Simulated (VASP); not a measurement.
# YSi2 (P1) in VASP: single point with r2SCAN

Aim: the single point of YSi2 with r2SCAN.

All numbers are computed with VASP 6.6.1; they aren't measurements. Logs are shortened: lines on timing, memory, paths and dates and some standing lists are left out, and cuts for length are marked.

### Step 1. The cell of the first run

The typed cell holds 3 atoms: a = 3.720 Å, b = 3.710 Å, c = 4.005 Å, α = 89.46°, β = 89.50°, γ = 60.70°.

### Step 2. Single point, r2SCAN

The input, POSCAR:

```
YSi2
1.0
    1.8822638200      3.2091140000      0.0160439500
   -1.8721859200      3.2032954100      0.0174607300
   -0.0015393300      0.0210206300      4.0048889300
Y Si
1 2
Direct
    0.9875890000      0.0243380000      0.0083010000
    0.3424600000      0.3313220000      0.4969060000
    0.6708500000      0.6692250000      0.4871410000
```

The input, INCAR.step1:

```
SYSTEM = YSi2
PREC = Accurate
ENCUT = 550
ISMEAR = -1
SIGMA = 0.0328
LREAL = .FALSE.
LASPH = .TRUE.
NELM = 120
NBANDS = 16
GGA = PE
ALGO = Normal
EDIFF = 1E-5
LWAVE = .TRUE.
LCHARG = .FALSE.
GGA_COMPAT = .FALSE.
```

The input, INCAR.step2:

```
SYSTEM = YSi2
PREC = Accurate
ENCUT = 550
EDIFF = 1E-6
ISMEAR = -1
SIGMA = 0.0328
LREAL = .FALSE.
LASPH = .TRUE.
NELM = 120
ALGO = Normal
ISIF = 2
LWAVE = .FALSE.
LCHARG = .TRUE.
METAGGA = R2SCAN
LMIXTAU = .TRUE.
LELF = .TRUE.
LVHAR = .TRUE.
NBANDS = 16
ISTART = 1
GGA_COMPAT = .FALSE.
```

The input, KPOINTS:

```
Automatic mesh
0
Gamma
  6 6 5
  0.5 0.5 0.5
```

Potentials or basis: VASP PAW PBE potentials, release 64 (Y_sv, Si).

Command:

```
$ cat potpaw_PBE.64/Y_sv/POTCAR potpaw_PBE.64/Si/POTCAR > POTCAR
$ cp INCAR.step1 INCAR
$ mpirun -np 1 vasp_std > vasp.out
$ cp INCAR.step2 INCAR
$ mpirun -np 1 vasp_std > vasp.out
```

OUTCAR:

```text
SYSTEM = YSi2
   PREC = Accurate
   ENCUT = 550
   EDIFF = 1E-6
   ISMEAR = -1
   LREAL = .FALSE.
   LASPH = .TRUE.
   NELM = 120
   ISIF = 2
   METAGGA = R2SCAN
   ISTART = 1

 ion  position               nearest neighbor table
   1  0.988  0.024  0.008-   3 2.84   2 2.86   3 2.87   2 2.90   2 2.94   2 2.94   3 2.94   3 2.94
                             2 2.97   3 3.02   3 3.04   2 3.05
   2  0.342  0.331  0.497-   3 2.14   3 2.14   3 2.18   1 2.86   1 2.90   1 2.94   1 2.94   1 2.97
                             1 3.05
   3  0.671  0.669  0.487-   2 2.14   2 2.14   2 2.18   1 2.84   1 2.87   1 2.94   1 2.94   1 3.02
                             1 3.04

  LATTYP: Found a triclinic cell.
 ALAT       =     3.7103216141
 B/A-ratio  =     1.0027239534
 C/A-ratio  =     1.0794062639
 COS(alpha) =     0.0086451994
 COS(beta)  =     0.0094312892
 COS(gamma) =     0.4894291104

  Lattice vectors:

 A1 = (   1.8721859200,  -3.2032954100,  -0.0174607300)
 A2 = (  -1.8822638200,  -3.2091140000,  -0.0160439500)
 A3 = (   0.0015393300,  -0.0210206300,  -4.0048889300)

Analysis of symmetry for initial positions (statically):
=====================================================================
 Subroutine PRICEL returns:
 Original cell was already a primitive cell.

 Routine SETGRP: Setting up the symmetry group for a
 triclinic supercell.

 Subroutine GETGRP returns: Found  1 space group operations
 (whereof  1 operations were pure point group operations)
 out of a pool of  2 trial point group operations.

The static configuration has the point symmetry C_1 .

Analysis of symmetry for dynamics (positions and initial velocities):
=====================================================================
 Subroutine PRICEL returns:
 Original cell was already a primitive cell.

 Routine SETGRP: Setting up the symmetry group for a
 triclinic supercell.

 Subroutine GETGRP returns: Found  1 space group operations
 (whereof  1 operations were pure point group operations)
 out of a pool of  2 trial point group operations.

The dynamic configuration has the point symmetry C_1 .

 Subroutine INISYM returns: Found  1 space group operations
 (whereof  1 operations are pure point group operations),
 and found     1 'primitive' translations

[... 88 lines left out ...]
   ISTART =      1    job   : 0-new  1-cont  2-samecut
   ICHARG =      0    charge: 1-file 2-atom 10-const
   ISPIN  =      1    spin polarized calculation?
   LNONCOLLINEAR =      F non collinear calculations
   LSORBIT =      F    spin-orbit coupling
   LASPH  =      T    aspherical Exc in radial PAW
   ENCUT  =  550.0 eV  40.42 Ry    6.36 a.u.   7.11  7.09  7.66*2*pi/ulx,y,z
   NELM   =    120;   NELMIN=  2; NELMDL=  0     # of ELM steps
   EDIFF  = 0.1E-05   stopping-criterion for ELM
   LREAL  =      F    real-space projection
   EDIFFG = 0.1E-04   stopping-criterion for IOM
   NSW    =      0    number of steps for IOM
   IBRION =     -1    ionic relax: 0-MD 1-quasi-New 2-CG
   NFREE  =      0    steps in history (QN), initial steepest desc. (CG)
   ISIF   =      2    stress and relaxation
   ISYM   =      2    0-nonsym 1-usesym 2-fastsym
   POTIM  = 0.5000    time-step for ionic-motion
   TEBEG  =    0.0;   TEEND  =   0.0 temperature during run
   PSTRESS=    0.0 pullay stress
   NELECT =      19.0000    total number of electrons
   NUPDOWN=      -1.0000    fix difference up-down
   EMIN   =  10.00;   EMAX   =-10.00  energy-range for DOS
   EFERMI =   0.00;   METHOD = LEGACY
   ISMEAR =    -1;   SIGMA  =   0.03  broadening in eV -4-tet -1-fermi 0-gaus
   EFERMI_NEDOS =   21; number of points for ismear=-14 and -15
   IALGO  =     38    algorithm
   IMIX   =      4    mixing-type and parameters
     AMIX     =   0.40;   BMIX     =  1.00
     AMIX_MAG =   1.60;   BMIX_MAG =  1.00
  volume/ion in A,a.u.               =      16.07       108.44
  Fermi-wavevector in a.u.,A,eV,Ry     =   1.200294  2.268227 19.601997  1.440706
  Thomas-Fermi vector in A             =   2.336134
   LORBIT       =      0    0 simple, 1 ext, 2 COOP (PROOUT), +10 PAW based schemes
   METAGGA = R2SCAN    functional components
   LHFCALC =     F    Hartree Fock is set to
   AEXX    =    0.0000 exact exchange contribution
   IVDW    =     0    specifies the selected vdW correction
   LEPSILON=     F    determine dielectric tensor
   LRPA    =     F    only Hartree local field effects (RPA)
 non-spin polarized calculation
  energy-cutoff  :      550.00
  volume of cell :       48.21
 maximum number of plane-waves:      1430
   NGX = 15   NGY = 15   NGZ = 15

 number of electron      19.0000000 magnetization

 Free energy of the ion-electron system (eV)
  ---------------------------------------------------
  ext. energy  EPLUGINS =         0.00000000
  ---------------------------------------------------
  free energy    TOTEN  =       -38.61886766 eV

  energy without entropy =      -38.61336944  energy(sigma->0) =      -38.61611855

 E-fermi :   8.8953     XC(G=0): -11.9337

 val. band max:        8.8887352401   @ k =  -0.2500  -0.2500   0.3000
 cond. band min:       8.8956411180   @ k =   0.2500  -0.2500   0.1000
 fundamental gap:      0.0069058779
 Fermi energy:         8.8952831710

 k-point     1 :       0.0833    0.0833    0.1000
  band No.  band energies     occupation
      1     -34.9571      2.00000
      2     -14.5169      2.00000
      3     -14.2933      2.00000
      4     -14.2670      2.00000
      5      -5.1085      2.00000
      6       4.5842      2.00000
[... 433 lines left out ...]
      3     -14.4441      2.00000
      4     -14.3578      2.00000
      5      -3.1014      2.00000
      6       0.1175      2.00000
[... 8 lines left out ...]
     15      14.5587      0.00000
     16      16.1521      0.00000

 [... further k-points ...]
[... 5 lines left out ...]
  --------------------------------------------------------------------------------------
  -------------------------------------------------------------------------------------
  Total        9.8730033     11.3083972      3.9277153     -0.4849121     -0.2888029     -0.1803313
  in kB      328.1291999    375.8345081    130.5375940    -16.1160498     -9.5983631     -5.9933093
  external PRESSURE =     278.1671007 kB  Pullay stress =       0.0000000 kB

 VOLUME and BASIS-vectors are now :
 -----------------------------------------------------------------------------
  energy-cutoff  :      550.00
  volume of cell :       48.21
      direct lattice vectors                 reciprocal lattice vectors
     1.882263820  3.209114000  0.016043950     0.266109303  0.155533129 -0.000714071
    -1.872185920  3.203295410  0.017460730    -0.266593306  0.156371431 -0.000923222
    -0.001539330  0.021020630  4.004888930     0.000096250 -0.001304836  0.249701701

 POSITION                                       TOTAL-FORCE (eV/Angst)
 -----------------------------------------------------------------------------------
      1.81333      3.24742      0.04951         0.541449     -0.078733     -0.911112
      0.02354      2.17076      2.00133        -0.727623     -0.257167      0.479987
      0.00905      4.30680      1.97339         0.186174      0.335900      0.431124
 -----------------------------------------------------------------------------------
    total drift:                                0.000143      0.000038     -0.000071

  FREE ENERGIE OF THE ION-ELECTRON SYSTEM (eV)
  ---------------------------------------------------
  free  energy   TOTEN  =       -38.6188676591 eV

  energy  without entropy=      -38.6133694359  energy(sigma->0) =      -38.61611855
```

OUTCAR.step1:

```text
SYSTEM = YSi2
   PREC = Accurate
   ENCUT = 550
   ISMEAR = -1
   LREAL = .FALSE.
   LASPH = .TRUE.
   NELM = 120
[... 686 lines left out ...]
      1.81333      3.24742      0.04951         0.527352     -0.075345     -0.871926
      0.02354      2.17076      2.00133        -0.702103     -0.245858      0.465233
      0.00905      4.30680      1.97339         0.174750      0.321203      0.406693
 -----------------------------------------------------------------------------------
    total drift:                               -0.000008     -0.000027      0.000376

  FREE ENERGIE OF THE ION-ELECTRON SYSTEM (eV)
  ---------------------------------------------------
  free  energy   TOTEN  =       -17.9595929948 eV

  energy  without entropy=      -17.9531991626  energy(sigma->0) =      -17.95639608
```

OSZICAR.step1:

```text
N       E                     dE             d eps       ncg     rms          rms(c)
DAV:   1     0.529764462325E+02    0.52976E+02   -0.92625E+03  2880   0.114E+03
DAV:   2    -0.165014583066E+02   -0.69478E+02   -0.67597E+02  3824   0.216E+02
DAV:   3    -0.190138825790E+02   -0.25124E+01   -0.24957E+01  4496   0.301E+01
DAV:   4    -0.190608413591E+02   -0.46959E-01   -0.46952E-01  3512   0.408E+00
DAV:   5    -0.190621565922E+02   -0.13152E-02   -0.13152E-02  4440   0.510E-01    0.321E+01
DAV:   6    -0.180434440864E+02    0.10187E+01   -0.22708E+00  3664   0.746E+00    0.220E+01
DAV:   7    -0.179921282772E+02    0.51316E-01   -0.10656E+00  4216   0.530E+00    0.544E+00
DAV:   8    -0.179618811686E+02    0.30247E-01   -0.32571E-01  3408   0.303E+00    0.641E-01
DAV:   9    -0.179596465496E+02    0.22346E-02   -0.18005E-02  3288   0.777E-01    0.248E-01
DAV:  10    -0.179596032418E+02    0.43308E-04   -0.59237E-04  3848   0.185E-01    0.211E-01
DAV:  11    -0.179595957717E+02    0.74701E-05   -0.13334E-04  3912   0.769E-02    0.677E-02
DAV:  12    -0.179595929948E+02    0.27769E-05   -0.16253E-05  2600   0.342E-02
   1 F= -.17959593E+02 E0= -.17956396E+02  d E =-.639383E-02
```

Run time: 4.3 min. Hardware: 1 thread of Intel Xeon Platinum 8375C at 2.90GHz (Ice Lake), shared host; peak memory 0.24 GiB.

Results:

```yaml
Free_energy: -38.6189 eV
Pressure: 27.8 GPa
Largest_force: 1.063 eV/Å
Band_gap_on_the_k_mesh: zero (an odd number of electrons rules out a gap without spin polarisation)
```

Forces in eV/Å, atoms in the order of the input:
```
Y    0.541 -0.079 -0.911
Si  -0.728 -0.257  0.480
Si   0.186  0.336  0.431
```

Stress tensor (GPa, compression positive):
```
32.81 -1.61 -0.60
-1.61 37.58 -0.96
-0.60 -0.96 13.05
```

Caveat: the stress differs along the axes, from 13 to 38 GPa; the PAW data sets were made with another functional, which shifts forces and pressure a little; an odd number of electrons without spin polarisation forces a metal; a magnetic or distorted state may lie lower.
